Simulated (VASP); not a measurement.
ZnSiP2 (chalcopyrite) relaxed at rising pressure, in one space group throughout; other phases were not tried. The pressures are those reached. Computed with PBEsol GGA, VASP's PBE PAW potentials (set 64) (plane waves; VASP).

```
P (GPa)  V (Å³/atom)  k-mesh
-------  -----------  ------
0.00          18.737   6×6×6
4.87          17.868   6×6×6
10.08         17.135   6×6×6
19.99         16.060   6×6×6
30.00         15.241   6×6×6
```

A change of mesh leaves a small step in the series.

Q: Fit an equation of state and predict the volume at 45.03 GPa.

A: Least squares on the third-order Birch-Murnaghan form, P = (3B0/2)(y⁷ − y⁵)[1 + (3/4)(B′ − 4)(y² − 1)] with y = (V0/V)^(1/3), gives V0 = 18.736 Å³/atom, B0 = 93 GPa and B′ = 4.3, and so 14.304 Å³/atom. The run gave 14.299 Å³/atom, -0.0 % from the fit.

Pressures at which the relaxation failed are left out.

The compound is ZnSiP2 in the chalcopyrite structure.
